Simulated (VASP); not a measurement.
Data:

```
In
1.0
   -1.60167     1.64981     2.50234
    1.60167    -1.64981     2.50234
    1.60167     1.64981    -2.50234
In
1
Direct
  0.00000   0.00000   0.00000
```

Level of theory: PBE GGA, VASP's PBE PAW potentials (set 64) (plane waves; VASP 6.6.1). Settings: 400 eV cut-off, 14×14×14 Γ-centred mesh, first-order Methfessel-Paxton smearing of 0.10 eV, potentials In_d.

Unless said otherwise, spin-orbit coupling is left out, though it shifts the bands of the heavy elements here.

Problem. What does the run give for the energy per atom (σ→0), pressure, band gap (on the k-mesh) with the smallest direct gap where there is one?

Solution. 
```yaml
band gap (on the k-mesh): none (metal, semimetal or under 0.01 eV)
energy per atom (σ→0): -2.556 eV/atom
pressure: 1.40 GPa
```

Only differences to runs with the same potentials and settings are physical.

The compound is In in the bct structure. The cell was not relaxed at this level.
